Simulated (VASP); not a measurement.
# YCrO4 with PBEsol + U: from relaxation to properties

Aim: relax YCrO4, then compute properties on the relaxed cell. The steps: relaxing cell and atoms (PBEsol + U), single point with fields (PBEsol + U), bands along the symmetry lines (PBEsol + U), total and projected DOS (PBEsol + U), volume scan with PBEsol + U, fit for PBEsol + U and independent-particle dielectric function (PBEsol + U). The start is a cell from a database of measured crystal structures.

Calculated with VASP 6.6.1; PBEsol, DFT+U (Cr d 3 eV), spin-polarised from a ferromagnetic start; plane waves and PAW (Y_sv, Cr_pv, O).

### Step 1. Starting point

Before any relaxation, the start is as follows. It takes space group I4_1/amd (No. 141, tetragonal). The conventional cell has a = 7.112 Å, b = 7.112 Å, c = 6.251 Å, α = 90.00°, β = 90.00°, γ = 90.00°. Nearest to Y lie 8 O at 2.32 to 2.45 Å. Nearest to Cr lie 4 O at 1.67 Å. O has 1 Cr at 1.67 Å and 2 Y at 2.32 to 2.45 Å nearest. Farther neighbours and most contacts between anions are not listed.

Coordinates:

```xyz
12
Lattice="-3.5560 3.5560 3.1255 3.5560 -3.5560 3.1255 3.5560 3.5560 -3.1255" Properties=species:S:1:pos:R:3 pbc="T T T"
Y     0.0000    0.0000    0.0000
Y     0.0000    3.5560    1.5628
Cr    0.0000    0.0000    3.1255
Cr    3.5560    0.0000    1.5628
O     0.0000    1.2944    2.0753
O     2.2616    0.0000    0.5126
O     3.5560    2.2616   -1.0502
O     4.8504    0.0000    0.5126
O     3.5560   -1.2944    2.6129
O     2.2616    3.5560    1.0502
O     3.5560    1.2944    2.6129
O     1.2944    0.0000    4.1757
```

### Step 2. Relaxing cell and atoms (PBEsol + U)

Properties are meant for the cell that this level of theory prefers, so cell and atoms are relaxed first (ISIF = 3) until forces and stress are small; EDIFFG sets the threshold. PBEsol restores the gradient expansion of exchange and is tuned for the cells of solids. A Hubbard U penalises fractional filling of the localised shell, which semilocal functionals favour.

INCAR

```
SYSTEM = YCrO4
PREC = Accurate
ENCUT = 520
EDIFF = 1E-06
NELM = 100
ISMEAR = 0
SIGMA = 0.05
LREAL = .FALSE.
ALGO = Normal
GGA = PS
NBANDS = 69
ISPIN = 2
MAGMOM = 0 0 3 3 0 0 0 0 0 0 0 0
LDAU = .TRUE.
LDAUTYPE = 2
LDAUL = -1 2 -1
LDAUU = 0 3 0
LDAUJ = 0 0 0
LDAUPRINT = 1
LASPH = .TRUE.
LMAXMIX = 4
LORBIT = 11
LWAVE = .FALSE.
LCHARG = .FALSE.
KPAR = 8
IBRION = 2
NSW = 60
ISIF = 3
EDIFFG = -0.01
```

POSCAR

```
YCrO4
1.0
   -3.5560000000      3.5560000000      3.1255000000
    3.5560000000     -3.5560000000      3.1255000000
    3.5560000000      3.5560000000     -3.1255000000
Y Cr O
2 2 8
Direct
    0.0000000000      0.0000000000      0.0000000000
    0.7500000000      0.2500000000      0.5000000000
    0.5000000000      0.5000000000      0.0000000000
    0.2500000000      0.7500000000      0.5000000000
    0.5140000000      0.3320000000      0.1820000000
    0.0820000000      0.4000000000      0.3180000000
    0.1500000000      0.3320000000      0.8180000000
    0.0820000000      0.7640000000      0.6820000000
    0.2360000000      0.9180000000      0.3180000000
    0.6680000000      0.4860000000      0.8180000000
    0.6000000000      0.9180000000      0.6820000000
    0.6680000000      0.8500000000      0.1820000000
```

KPOINTS

```
Automatic mesh
0
Gamma
4 4 4
0 0 0
```

Potentials, in the order of the species: Y_sv, Cr_pv and O (PBE family, release 64).

The run is started by

```console
mpirun -np 8 vasp_std
```

Log:

```text
[banner, memory and clock lines left out]
running    8 mpi-ranks, on    1 nodes
 distrk:  each k-point on    1 cores,    8 groups
 distr:  one band on    1 cores,    1 groups

 POSCAR found type information on POSCAR Y CrO
 POSCAR found :  3 types and      12 ions
|                                                                             |
|           W    W    AA    RRRRR   N    N  II  N    N   GGGG   !!!           |
|           W    W   A  A   R    R  NN   N  II  NN   N  G    G  !!!           |
|           W    W  A    A  R    R  N N  N  II  N N  N  G       !!!           |
|           W WW W  AAAAAA  RRRRR   N  N N  II  N  N N  G  GGG   !            |
|           WW  WW  A    A  R   R   N   NN  II  N   NN  G    G                |
|           W    W  A    A  R    R  N    N  II  N    N   GGGG   !!!           |
|                                                                             |
|     For optimal performance we recommend to set                             |
|       NCORE = 2 up to number-of-cores-per-socket                            |
|     NCORE specifies how many cores store one orbital (NPAR=cpu/NCORE).      |
|     This setting can greatly improve the performance of VASP for DFT.       |
|     The default, NCORE=1 might be grossly inefficient on modern             |
|     multi-core architectures or massively parallel machines. Do your        |
|     Unfortunately you need to use the default for GW and RPA                |
|     calculations (for HF NCORE is supported but not extensively tested      |
|     yet).                                                                   |
|                                                                             |

|                                                                             |
|               ----> ADVICE to this user running VASP <----                  |
|                                                                             |
|     You enforced a specific xc type in the INCAR file but a different       |
|     [... a line on the potential file left out ...]
|     I HOPE YOU KNOW WHAT YOU ARE DOING!                                     |
|                                                                             |

 LDA part: xc-table for (Slater+PW92), standard interpolation
 POSCAR, INCAR and KPOINTS ok, starting setup
 FFT: planning ... GRIDC
 FFT: planning ... GRID_SOFT
 FFT: planning ... GRID
 WAVECAR not read
 entering main loop
       N       E                     dE             d eps       ncg     rms          rms(c)
DAV:   1     0.942339541574E+03    0.94234E+03   -0.49575E+04  3588   0.142E+03
DAV:   2    -0.303040468846E+02   -0.97264E+03   -0.90584E+03  3918   0.406E+02
DAV:   3    -0.122290305984E+03   -0.91986E+02   -0.90460E+02  4160   0.133E+02
DAV:   4    -0.126173790404E+03   -0.38835E+01   -0.38677E+01  5707   0.226E+01
DAV:   5    -0.126278623454E+03   -0.10483E+00   -0.10464E+00  4709   0.316E+00    0.807E+01
DAV:   6    -0.116407475717E+03    0.98711E+01   -0.13129E+02  4637   0.884E+01    0.554E+01
DAV:   7    -0.105801132487E+03    0.10606E+02   -0.10975E+02  4317   0.907E+01    0.444E+01
DAV:   8    -0.101910597493E+03    0.38905E+01   -0.12021E+01  4479   0.196E+01    0.212E+01
DAV:   9    -0.100957354816E+03    0.95324E+00   -0.21696E+00  5139   0.143E+01    0.101E+01
DAV:  10    -0.100919296665E+03    0.38058E-01   -0.69809E-01  4436   0.478E+00    0.498E+00
DAV:  11    -0.100917980872E+03    0.13158E-02   -0.16387E-01  4329   0.164E+00    0.169E+00
DAV:  12    -0.100917568510E+03    0.41236E-03   -0.13888E-02  4535   0.548E-01    0.626E-01
DAV:  13    -0.100917895873E+03   -0.32736E-03   -0.11051E-03  5010   0.216E-01    0.149E-01
DAV:  14    -0.100917965225E+03   -0.69352E-04   -0.19669E-04  4484   0.782E-02    0.646E-02
DAV:  15    -0.100917992381E+03   -0.27156E-04   -0.43770E-05  5032   0.298E-02    0.352E-02
DAV:  16    -0.100917999590E+03   -0.72088E-05   -0.71859E-06  4536   0.173E-02    0.198E-02
DAV:  17    -0.100918003482E+03   -0.38915E-05   -0.27954E-06  3688   0.679E-03    0.750E-03
DAV:  18    -0.100918003981E+03   -0.49925E-06   -0.57833E-07  2568   0.463E-03
   1 F= -.10091800E+03 E0= -.10091745E+03  d E =-.100918E+03  mag=     2.0000
 curvature:   0.00 expect dE= 0.000E+00 dE for cont linesearch  0.000E+00
 trial: gam= 0.00000 g(F)=  0.116E+01 g(S)=  0.124E+00 ort = 0.000E+00 (trialstep = 0.100E+01)
 search vector abs. value=  0.128E+01
 bond charge predicted
       N       E                     dE             d eps       ncg     rms          rms(c)
DAV:   1    -0.100508201435E+03    0.40980E+00   -0.32431E+02  3588   0.756E+01    0.169E+01
DAV:   2    -0.100862230726E+03   -0.35403E+00   -0.81670E+00  4344   0.137E+01    0.102E+01
DAV:   3    -0.101029545623E+03   -0.16731E+00   -0.15927E+00  4827   0.107E+01    0.113E+01
DAV:   4    -0.100517011950E+03    0.51253E+00   -0.13770E+00  4569   0.101E+01    0.241E+00
DAV:   5    -0.100505435101E+03    0.11577E-01   -0.14951E-01  4864   0.194E+00    0.203E+00
DAV:   6    -0.100505672091E+03   -0.23699E-03   -0.67755E-03  5004   0.344E-01    0.154E+00
DAV:   7    -0.100504940137E+03    0.73195E-03   -0.40299E-03  4592   0.304E-01    0.399E-01
DAV:   8    -0.100504487319E+03    0.45282E-03   -0.33383E-03  4243   0.239E-01    0.144E-01
DAV:   9    -0.100504489386E+03   -0.20668E-05   -0.15445E-04  4753   0.635E-02    0.406E-02
DAV:  10    -0.100504489520E+03   -0.13415E-06   -0.13630E-05  4420   0.172E-02    0.250E-02
DAV:  11    -0.100504486645E+03    0.28745E-05   -0.67191E-06  4803   0.132E-02    0.771E-03
DAV:  12    -0.100504486739E+03   -0.93649E-07   -0.12828E-06  2747   0.436E-03
   2 F= -.10050449E+03 E0= -.10050394E+03  d E =0.413517E+00  mag=     2.0000
[... from here on, the cycles between the ionic steps are left out ...]
   3 F= -.10113834E+03 E0= -.10113778E+03  d E =-.220332E+00  mag=     2.0000
   4 F= -.10113840E+03 E0= -.10113784E+03  d E =-.220401E+00  mag=     2.0000
   5 F= -.10117916E+03 E0= -.10117860E+03  d E =-.407572E-01  mag=     2.0000
   6 F= -.10117949E+03 E0= -.10117893E+03  d E =-.410830E-01  mag=     2.0000
   7 F= -.10118208E+03 E0= -.10118152E+03  d E =-.259419E-02  mag=     2.0000
   8 F= -.10118458E+03 E0= -.10118401E+03  d E =-.508940E-02  mag=     2.0000
   9 F= -.10118465E+03 E0= -.10118409E+03  d E =-.516567E-02  mag=     2.0000
  10 F= -.10118363E+03 E0= -.10118307E+03  d E =0.102021E-02  mag=     2.0000
 trial-energy change:    0.001020  1 .order    0.001016   -0.001449    0.003480
 step:   0.3701(harm=  0.3716)  dis= 0.00105  next Energy=  -101.184866 (dE=-0.212E-03)
 bond charge predicted
       N       E                     dE             d eps       ncg     rms          rms(c)
DAV:   1    -0.101185010499E+03   -0.13773E-02   -0.31216E-01  3588   0.232E+00    0.543E-01
DAV:   2    -0.101185099818E+03   -0.89319E-04   -0.70738E-03  4254   0.387E-01    0.320E-01
DAV:   3    -0.101184993332E+03    0.10649E-03   -0.61485E-04  4803   0.183E-01    0.244E-01
DAV:   4    -0.101184915012E+03    0.78320E-04   -0.59656E-04  4691   0.222E-01    0.107E-01
DAV:   5    -0.101184868253E+03    0.46759E-04   -0.12030E-04  4838   0.108E-01    0.637E-02
DAV:   6    -0.101184867686E+03    0.56699E-06   -0.15269E-05  4812   0.156E-02    0.383E-02
DAV:   7    -0.101184866647E+03    0.10396E-05   -0.30902E-06  3946   0.903E-03    0.709E-03
DAV:   8    -0.101184866653E+03   -0.67648E-08   -0.67960E-07  1949   0.494E-03
  11 F= -.10118487E+03 E0= -.10118430E+03  d E =-.212994E-03  mag=     2.0000
 curvature:  -0.24 expect dE=-0.109E-04 dE for cont linesearch -0.266E-07
 trial: gam= 0.04798 g(F)=  0.726E-05 g(S)=  0.376E-04 ort =-0.128E-04 (trialstep = 0.109E+01)
 search vector abs. value=  0.471E-04
 reached required accuracy - stopping structural energy minimisation
```

The job ended after 9.5 min (8 MPI ranks of Intel Xeon 6975P-C (Granite Rapids), shared host; peak memory 4.8 GiB).

Lines that name or quote the potential files are left out of all logs, and their timing lines are given in words.

[end of part 1 of 9]

[Lines on the potential files, build, host, timing and source positions are cut from VASP's logs without a mark.]

[Logs are printed without paths, hosts, clocks, repeated set-up lines and the standing remarks that a program may print on its own settings, such as how far it seeks lower states.]

[Hosts, paths, dates, database ids (printed as entryN), source tags and the programs' standing remarks are cut or masked in the printed files.]

[A measured line is paired with the nearest computed mode of its activity, which favours agreement.]

[In band tables of VASP the shares of atoms and orbitals are scaled to a sum of 1 inside the atoms' spheres.]
